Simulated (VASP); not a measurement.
These are LDA (Ceperley-Alder, Perdew-Zunger), VASP's LDA PAW potentials (set 64) (plane waves; VASP) values and carry that method's errors.

VASP input:

### KPOINTS
```
Automatic mesh
0
gamma
 10 10 10
0 0 0
```

**POSCAR**
```
NaF
1
   -0.0000000000     2.1984918027     2.1984918027
    2.1984918027     0.0000000000     2.1984918027
    2.1984918027     2.1984918027     0.0000000000
Na F
1 1
Direct
  0.0000000000   0.0000000000   0.0000000000
  0.5000000000   0.5000000000   0.5000000000
```

INCAR:
```
LASPH=.TRUE.   ! aspherical one-centre terms
LREAL=.FALSE.   ! projection in real space or not
EDIFF=1E-6   ! SCF stop (eV)
SYSTEM=NaF
PREC=Accurate
ISIF=3
NSW=40
SIGMA=0.05
ISMEAR=0   ! Gaussian
EDIFFG=-0.02
LWAVE=.FALSE.
ENCUT=620   ! plane-wave cut-off (eV)
LCHARG=.FALSE.
NELM=100
ALGO=Normal   ! blocked Davidson
IBRION=2
PSTRESS=50
```

POTCAR, in this order: Na_pv F (LDA.64 set). Program: vasp_std.

**Question.** What does the run give for the energy per atom (σ→0, without the pV term) and band gap (on the k-mesh)?

**Answer.** 
```
Item                               Value
------------------------  --------------
energy per atom (σ→0)     -4.654 eV/atom
band gap (on the k-mesh)         6.88 eV
```

### OSZICAR
```
...
DAV:   5    -0.101506104522E+02   -0.57058E-03   -0.57057E-03  1205   0.933E-01    0.512E+00
DAV:   6    -0.935036675971E+01    0.80024E+00   -0.32551E+00  1237   0.207E+01    0.171E+00
DAV:   7    -0.932322735212E+01    0.27139E-01   -0.33597E-02  1043   0.252E+00    0.958E-01
DAV:   8    -0.930836045336E+01    0.14867E-01   -0.17574E-02  1214   0.339E+00    0.107E-01
DAV:   9    -0.930847629954E+01   -0.11585E-03   -0.17133E-03  1154   0.486E-01    0.706E-02
DAV:  10    -0.930841710871E+01    0.59191E-04   -0.30224E-04  1112   0.254E-01    0.809E-03
DAV:  11    -0.930841725311E+01   -0.14440E-06   -0.88732E-06  1124   0.460E-02
   1 F= -.86451875E+01 E0= -.86451875E+01  d E =-.864519E+01
```

The compound is NaF in the rock salt structure. It was relaxed first under an external pressure of 5 GPa. With PSTRESS set, F and E0 in the last line of OSZICAR include the pV term, so they are enthalpies; the DAV lines give the energy without it.
